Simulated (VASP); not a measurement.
Here is the system:

```yaml
crystal:
  lattice:
    - [2.08562, -3.59538, 0.00000]
    - [2.08562, 3.59538, 0.00000]
    - [0.00000, 0.00000, 6.56459]
  atoms:
    - { symbol: Cd, position: [0.66667, 0.33333, 0.50000] }
    - { symbol: Cd, position: [0.33333, 0.66667, 0.00000] }
    - { symbol: S, position: [0.66667, 0.33333, 0.87700] }
    - { symbol: S, position: [0.35736, 0.69070, 0.37700] }
```

Method: PBE GGA, VASP's PBE PAW potentials (set 64) (plane waves; VASP 6.6.1). Numerical set-up: 400 eV cut-off, 6×6×3 Γ-centred mesh, Gaussian smearing of 0.050 eV, potentials Cd S.

Give the stress tensor in GPa (positive for a compressed cell).

```
2.34  1.16  0.71
1.16  2.55  0.11
0.71  0.11  5.88
```
The pressure is its mean diagonal, 3.59 GPa.

The compound is CdS in the wurtzite structure. The cell was not relaxed at this level, atoms are displaced from their ideal sites.
